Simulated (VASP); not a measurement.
# Si (a cell with a defect) in VASP: single point with PBE

Aim: the single point of Si (a cell with a defect) with PBE.

Program: VASP 6.6.1. These are calculated values, not measurements. Logs are shortened: lines on timing, memory, paths and dates and some standing lists are left out, and cuts for length are marked.

## Step 1: The cell of the first run

The cell holds a defect, 17 atoms: a = 7.679 Å, b = 7.679 Å, c = 7.679 Å, α = 60.00°, β = 60.00°, γ = 60.00°.

## Step 2: Single point, PBE

The input, INCAR:

```
SYSTEM = Si
  PREC = Accurate
  ENCUT = 520
  EDIFF = 1E-6
  ISMEAR = -1
  SIGMA = 0.02
  LREAL = Auto
  LASPH = .TRUE.
  NELM = 60
  ALGO = Normal
  ISIF = 2
  LWAVE = .FALSE.
  LCHARG = .FALSE.
  GGA = PE
  NBANDS = 48
```

The input, KPOINTS:

```
regular mesh
0
G
  2 2 2
  0 0 0
```

The input, POSCAR:

```
Si
1.0
    0.0000000000      5.4300000000      5.4300000000
    5.4300000000      0.0000000000      5.4300000000
    5.4300000000      5.4300000000      0.0000000000
Si
17
Direct
   -0.0203814917     -0.0203026703     -0.0203010129
    0.1060421731      0.1061370166      0.1060451197
    0.0093252302      0.0094320442      0.4739497238
    0.1269262431      0.1270209024      0.6105205341
    0.0093427256      0.4740314917      0.0093348066
    0.1269322284      0.6105395948      0.1269721915
    0.0142364641      0.4977843462      0.4977139963
    0.1511069982      0.6152357274      0.6151106814
    0.4739395948      0.0094403315      0.0093255985
    0.6104567219      0.1270217311      0.1269670350
    0.4976940147      0.0143196133      0.4977175875
    0.6151377532      0.1511981584      0.6151195212
    0.4976729282      0.4977666667      0.0142780847
    0.6151022099      0.6152088398      0.1511287293
    0.5190006446      0.5190953039      0.5190174033
    0.6454602210      0.6455397790      0.6455055249
    0.8120484346      0.8121243094      0.8120920810
```

Potentials or basis: VASP PAW PBE potentials, release 64 (Si).

Command:

```console
> cat potpaw_PBE.64/Si/POTCAR > POTCAR
> mpirun -np 1 vasp_std > vasp.out
```

OUTCAR:

```text
SYSTEM = Si
   PREC = Accurate
   ENCUT = 520
   EDIFF = 1E-6
   ISMEAR = -1
   LREAL = Auto
   LASPH = .TRUE.
   NELM = 60
   ISIF = 2
   GGA = PE

 ion  position               nearest neighbor table
   1  0.980  0.980  0.980-   6 2.34  10 2.34   4 2.34   2 2.38
   2  0.106  0.106  0.106-   5 2.33   9 2.33   3 2.33   1 2.38
   3  0.009  0.009  0.474-   2 2.33   4 2.33  17 2.40  12 2.48   8 2.48
   4  0.127  0.127  0.611-   7 2.33  11 2.33   3 2.33   1 2.34
   5  0.009  0.474  0.009-   6 2.33   2 2.33  17 2.40   8 2.48  14 2.48
   6  0.127  0.611  0.127-  13 2.33   7 2.33   5 2.33   1 2.34
   7  0.014  0.498  0.498-   6 2.33   4 2.33   8 2.33  16 2.34
   8  0.151  0.615  0.615-   7 2.33  15 2.33  17 2.40   3 2.48   5 2.48
   9  0.474  0.009  0.009-  10 2.33   2 2.33  17 2.40  12 2.48  14 2.48
  10  0.610  0.127  0.127-  13 2.33  11 2.33   9 2.33   1 2.34
  11  0.498  0.014  0.498-  10 2.33   4 2.33  12 2.33  16 2.34
  12  0.615  0.151  0.615-  11 2.33  15 2.33  17 2.40   3 2.48   9 2.48
  13  0.498  0.498  0.014-   6 2.33  10 2.33  14 2.33  16 2.34
  14  0.615  0.615  0.151-  13 2.33  15 2.33  17 2.40   9 2.48   5 2.48
  15  0.519  0.519  0.519-  14 2.33   8 2.33  12 2.33  16 2.38
  16  0.645  0.646  0.646-  13 2.34   7 2.34  11 2.34  15 2.38  17 3.13
  17  0.812  0.812  0.812-   5 2.40   9 2.40   3 2.40  14 2.40   8 2.40  12 2.40  16 3.13

  LATTYP: Found a face centered cubic cell.
 ALAT       =    10.8600000000

  Lattice vectors:

 A1 = (   0.0000000000,   5.4300000000,   5.4300000000)
 A2 = (   5.4300000000,   0.0000000000,   5.4300000000)
 A3 = (   5.4300000000,   5.4300000000,   0.0000000000)

Analysis of symmetry for initial positions (statically):
=====================================================================
 Subroutine PRICEL returns:
 Original cell was already a primitive cell.

 Routine SETGRP: Setting up the symmetry group for a
 face centered cubic supercell.

 Subroutine GETGRP returns: Found  1 space group operations
 (whereof  1 operations were pure point group operations)
 out of a pool of 48 trial point group operations.

The static configuration has the point symmetry C_1 .

Analysis of symmetry for dynamics (positions and initial velocities):
=====================================================================
 Subroutine PRICEL returns:
 Original cell was already a primitive cell.

 Routine SETGRP: Setting up the symmetry group for a
 face centered cubic supercell.

 Subroutine GETGRP returns: Found  1 space group operations
 (whereof  1 operations were pure point group operations)
 out of a pool of 48 trial point group operations.

The dynamic configuration has the point symmetry C_1 .

 Subroutine INISYM returns: Found  1 space group operations
 (whereof  1 operations are pure point group operations),
 and found     1 'primitive' translations

----------------------------------------------------------------------------------------

                                     Primitive cell

  volume of cell :     320.2060

  direct lattice vectors                    reciprocal lattice vectors
     0.000000000  5.430000000  5.430000000    -0.092081031  0.092081031  0.092081031
     5.430000000  0.000000000  5.430000000     0.092081031 -0.092081031  0.092081031
     5.430000000  5.430000000  0.000000000     0.092081031  0.092081031 -0.092081031

  length of vectors
     7.679179644  7.679179644  7.679179644     0.159489025  0.159489025  0.159489025

  position of ions in fractional coordinates (direct lattice)
     0.979618508  0.979697330  0.979698987
     0.106042173  0.106137017  0.106045120
     0.009325230  0.009432044  0.473949724
     0.126926243  0.127020902  0.610520534
     0.009342726  0.474031492  0.009334807
     0.126932228  0.610539595  0.126972192
[... 9 lines left out ...]
     0.645460221  0.645539779  0.645505525
     0.812048435  0.812124309  0.812092081

  ion indices of the primitive-cell ions
   primitive index   ion index
                 1           1
                 2           2
                 3           3
                 4           4
                 5           5
                 6           6
[... 9 lines left out ...]
                16          16
                17          17

----------------------------------------------------------------------------------------

 KPOINTS: regular mesh

Automatic generation of k-mesh.
 Grid dimensions read from file:
 generate k-points for:    2    2    2

 Generating k-lattice:

  Cartesian coordinates                     Fractional coordinates (reciprocal lattice)
    -0.046040516  0.046040516  0.046040516     0.500000000  0.000000000  0.000000000
     0.046040516 -0.046040516  0.046040516     0.000000000  0.500000000  0.000000000
     0.046040516  0.046040516 -0.046040516     0.000000000  0.000000000  0.500000000

  Length of vectors
     0.079744512  0.079744512  0.079744512

  Shift w.r.t. Gamma in fractional coordinates (k-lattice)
     0.000000000  0.000000000  0.000000000

 Subroutine IBZKPT returns following result:
 ===========================================

 Found      8 irreducible k-points:

 Following reciprocal coordinates:
            Coordinates               Weight
  0.000000  0.000000  0.000000      1.000000
  0.500000  0.000000  0.000000      1.000000
  0.000000  0.500000  0.000000      1.000000
  0.000000  0.000000  0.500000      1.000000
  0.500000  0.500000  0.500000      1.000000
  0.500000  0.500000  0.000000      1.000000
  0.000000  0.500000  0.500000      1.000000
  0.500000  0.000000  0.500000      1.000000
   k-points           NKPTS =      8   k-points in BZ     NKDIM =      8   number of bands    NBANDS=     48
   number of dos      NEDOS =    301   number of ions     NIONS =     17
   total plane-waves  NPLWV = 216000
   dimension x,y,z NGX =    60 NGY =   60 NGZ =   60
   dimension x,y,z NGXF=   120 NGYF=  120 NGZF=  120
   ions per type =              17
   NGX,Y,Z   is equivalent  to a cutoff of  12.99, 12.99, 12.99 a.u.
   NGXF,Y,Z  is equivalent  to a cutoff of  25.98, 25.98, 25.98 a.u.
 SYSTEM =  Si
   PREC   = accura    normal or accurate (medium, high low for compatibility)
   ISTART =      0    job   : 0-new  1-cont  2-samecut
   ICHARG =      2    charge: 1-file 2-atom 10-const
   ISPIN  =      1    spin polarized calculation?
   LNONCOLLINEAR =      F non collinear calculations
   LSORBIT =      F    spin-orbit coupling
   LASPH  =      T    aspherical Exc in radial PAW
   ENCUT  =  520.0 eV  38.22 Ry    6.18 a.u.  14.28 14.28 14.28*2*pi/ulx,y,z
   NELM   =     60;   NELMIN=  2; NELMDL= -5     # of ELM steps
   EDIFF  = 0.1E-05   stopping-criterion for ELM
   LREAL  =      T    real-space projection
   EDIFFG = 0.1E-04   stopping-criterion for IOM
   NSW    =      0    number of steps for IOM
   IBRION =     -1    ionic relax: 0-MD 1-quasi-New 2-CG
   NFREE  =      0    steps in history (QN), initial steepest desc. (CG)
   ISIF   =      2    stress and relaxation
   ISYM   =      2    0-nonsym 1-usesym 2-fastsym
   POTIM  = 0.5000    time-step for ionic-motion
   TEBEG  =    0.0;   TEEND  =   0.0 temperature during run
   PSTRESS=    0.0 pullay stress
   NELECT =      68.0000    total number of electrons
   NUPDOWN=      -1.0000    fix difference up-down
   EMIN   =  10.00;   EMAX   =-10.00  energy-range for DOS
   EFERMI =   0.00;   METHOD = LEGACY
   ISMEAR =    -1;   SIGMA  =   0.02  broadening in eV -4-tet -1-fermi 0-gaus
   EFERMI_NEDOS =   21; number of points for ismear=-14 and -15
   IALGO  =     38    algorithm
   IMIX   =      4    mixing-type and parameters
     AMIX     =   0.40;   BMIX     =  1.00
     AMIX_MAG =   1.60;   BMIX_MAG =  1.00
  volume/ion in A,a.u.               =      18.84       127.11
  Fermi-wavevector in a.u.,A,eV,Ry     =   0.976715  1.845724 12.979587  0.953973
  Thomas-Fermi vector in A             =   2.107356
   LORBIT       =      0    0 simple, 1 ext, 2 COOP (PROOUT), +10 PAW based schemes
   GGA     = PE    functional components
   LHFCALC =     F    Hartree Fock is set to
   AEXX    =    0.0000 exact exchange contribution
   IVDW    =     0    specifies the selected vdW correction
   LEPSILON=     F    determine dielectric tensor
   LRPA    =     F    only Hartree local field effects (RPA)
 non-spin polarized calculation
  energy-cutoff  :      520.00
  volume of cell :      320.21
 maximum number of plane-waves:      8646
 NGX is ok and might be reduce to    60
   NGX = 29   NGY = 29   NGZ = 29

 number of electron      68.0000000 magnetization

 Free energy of the ion-electron system (eV)
  ---------------------------------------------------
  ext. energy  EPLUGINS =         0.00000000
  ---------------------------------------------------
  free energy    TOTEN  =       -87.68459028 eV

  energy without entropy =      -87.67939474  energy(sigma->0) =      -87.68199251

 E-fermi :   6.6930     XC(G=0):  -9.6932

 val. band max:        6.6613161235   @ k =   0.5000   0.5000   0.5000
 cond. band min:       6.7404873894   @ k =   0.0000   0.0000   0.0000
 fundamental gap:      0.0791712659
 Fermi energy:         6.6930349878

 k-point     1 :       0.0000    0.0000    0.0000
  band No.  band energies     occupation
      1      -6.2111      2.00000
      2      -3.8731      2.00000
      3      -3.6318      2.00000
      4      -3.6316      2.00000
      5      -3.3673      2.00000
      6      -2.5175      2.00000
[... 38 lines left out ...]
     45       8.7326      0.00000
     46       8.8353      0.00000

 k-point     2 :       0.5000    0.0000    0.0000
  band No.  band energies     occupation
      1      -5.7313      2.00000
      2      -4.9996      2.00000
      3      -3.5772      2.00000
      4      -3.4375      2.00000
      5      -3.1854      2.00000
      6      -3.0165      2.00000
[... 38 lines left out ...]
     45       9.5244      0.00000
     46      10.1246      0.00000

 k-point     3 :       0.0000    0.5000    0.0000
  band No.  band energies     occupation
      1      -5.7313      2.00000
      2      -4.9996      2.00000
      3      -3.5772      2.00000
      4      -3.4375      2.00000
      5      -3.1854      2.00000
      6      -3.0165      2.00000
[... 38 lines left out ...]
     45       9.5244      0.00000
     46      10.1246      0.00000

 k-point     4 :       0.0000    0.0000    0.5000
  band No.  band energies     occupation
      1      -5.7313      2.00000
      2      -4.9997      2.00000
      3      -3.5771      2.00000
      4      -3.4376      2.00000
      5      -3.1854      2.00000
      6      -3.0164      2.00000
[... 38 lines left out ...]
     45       9.5244      0.00000
     46      10.1246      0.00000

 k-point     5 :       0.5000    0.5000    0.5000
  band No.  band energies     occupation
      1      -5.8104      2.00000
      2      -4.8688      2.00000
      3      -3.4031      2.00000
      4      -3.4030      2.00000
      5      -3.3370      2.00000
      6      -2.9828      2.00000
[... 38 lines left out ...]
     45       9.8124      0.00000
     46      10.1600      0.00000

 k-point     6 :       0.5000    0.5000    0.0000
  band No.  band energies     occupation
      1      -5.6021      2.00000
      2      -4.6950      2.00000
      3      -4.0737      2.00000
      4      -3.8793      2.00000
      5      -3.7892      2.00000
      6      -3.5965      2.00000
[... 38 lines left out ...]
     45      10.3935      0.00000
     46      10.4228      0.00000

 k-point     7 :       0.0000    0.5000    0.5000
  band No.  band energies     occupation
      1      -5.6021      2.00000
      2      -4.6951      2.00000
      3      -4.0738      2.00000
      4      -3.8792      2.00000
      5      -3.7892      2.00000
      6      -3.5965      2.00000
[... 38 lines left out ...]
     45      10.3935      0.00000
     46      10.4228      0.00000

 k-point     8 :       0.5000    0.0000    0.5000
  band No.  band energies     occupation
      1      -5.6021      2.00000
      2      -4.6951      2.00000
      3      -4.0738      2.00000
      4      -3.8792      2.00000
      5      -3.7892      2.00000
      6      -3.5965      2.00000
[... 38 lines left out ...]
     45      10.3935      0.00000
     46      10.4228      0.00000
 [bands above 46 left out]

------------------------ aborting loop because EDIFF is reached ----------------------------------------

  FORCE on cell =-STRESS in cart. coord.  units (eV):
  Direction    XX          YY          ZZ          XY          YZ          ZX
  --------------------------------------------------------------------------------------
  -------------------------------------------------------------------------------------
  Total        9.2299192      9.2284937      9.2271763     -0.8391526     -0.8379057     -0.8372274
  in kB       46.1826659     46.1755332     46.1689414     -4.1987694     -4.1925306     -4.1891366
  external PRESSURE =      46.1757135 kB  Pullay stress =       0.0000000 kB

 VOLUME and BASIS-vectors are now :
 -----------------------------------------------------------------------------
  energy-cutoff  :      520.00
  volume of cell :      320.21
      direct lattice vectors                 reciprocal lattice vectors
     0.000000000  5.430000000  5.430000000    -0.092081031  0.092081031  0.092081031
     5.430000000  0.000000000  5.430000000     0.092081031 -0.092081031  0.092081031
     5.430000000  5.430000000  0.000000000     0.092081031  0.092081031 -0.092081031

 POSITION                                       TOTAL-FORCE (eV/Angst)
 -----------------------------------------------------------------------------------
     10.63952     10.63909     10.63909         0.010305      0.009875      0.012677
      1.15215      1.15163      1.15213        -0.009187     -0.008868     -0.009740
      2.62476      2.62418      0.10185        -0.000133      0.000685     -0.011057
      4.00485      4.00434      1.37893         0.001709      0.002599     -0.018225
      2.62468      0.10142      2.62472        -0.000584     -0.012252     -0.001135
      4.00469      1.37870      4.00447         0.002386     -0.018195      0.002238
[... 9 lines left out ...]
      7.01038      7.00994      7.01013        -0.015107     -0.016478     -0.014794
      8.81949      8.81908      8.81926        -0.003429     -0.003425     -0.002495
 -----------------------------------------------------------------------------------
    total drift:                               -0.002793     -0.005679     -0.003835

  FREE ENERGIE OF THE ION-ELECTRON SYSTEM (eV)
  ---------------------------------------------------
  free  energy   TOTEN  =       -87.6845902751 eV

  energy  without entropy=      -87.6793947441  energy(sigma->0) =      -87.68199251
```

Wall time 3.7 min (1 thread of Intel Xeon Platinum 8488C (Sapphire Rapids), shared host); peak memory 0.47 GiB.

Results:

* Free energy: -87.6846 eV
* Pressure: 4.6 GPa
* Largest force: 0.027 eV/Å
* Band gap on the k mesh: 0.08 eV

Forces in eV/Å, atoms in the order of the input:
```
Si   0.010  0.010  0.013
Si  -0.009 -0.009 -0.010
Si   0.000  0.001 -0.011
Si   0.002  0.003 -0.018
Si  -0.001 -0.012 -0.001
Si   0.002 -0.018  0.002
Si   0.002  0.006  0.005
Si   0.011  0.012  0.011
Si  -0.012  0.000 -0.001
Si  -0.018  0.003  0.002
Si   0.007  0.001  0.005
Si   0.012  0.011  0.011
Si   0.006  0.006  0.003
Si   0.011  0.012  0.012
Si  -0.005 -0.006 -0.005
Si  -0.015 -0.016 -0.015
Si  -0.003 -0.003 -0.002
```

Caveat: the k points lie up to 0.50 Å⁻¹ apart.
